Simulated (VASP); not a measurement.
# RbH (space group Fm-3m): computed properties

The numbers are results of PBEsol GGA, VASP's PBE PAW potentials (set 64) (plane waves; VASP), not measurements.

space group: Fm-3m (225)
cell: a = 5.9127 Å, b = 5.9127 Å, c = 5.9127 Å, α = 90.00°, β = 90.00°, γ = 90.00°
volume per atom: 25.84 Å³/atom
band gap (over mesh and band path): 2.68 eV
smallest direct gap (over mesh and band path): 2.68 eV
Hill bulk modulus: 13.0 GPa
Hill shear modulus: 9.4 GPa
Poisson's ratio: 0.210
band-edge character without spin-orbit coupling: direct, L to L
band gap with spin-orbit coupling: 2.68 eV
density: 2.78 g/cm³
C11: 29.7 GPa
C12: 4.7 GPa
C44: 7.8 GPa

```
CELL_PARAMETERS angstrom
      0.00000     2.95637     2.95637
      2.95637     0.00000     2.95637
      2.95637     2.95637     0.00000
ATOMIC_POSITIONS crystal
  Rb 0.50000 0.50000 0.50000
  H  0.00000 0.00000 0.00000
```

The structure comes from a computed database's RbH entry (Fm-3m); how it stands against other phases isn't given here. It was relaxed first. Symmetry was kept, so distortions that lower it aren't found.
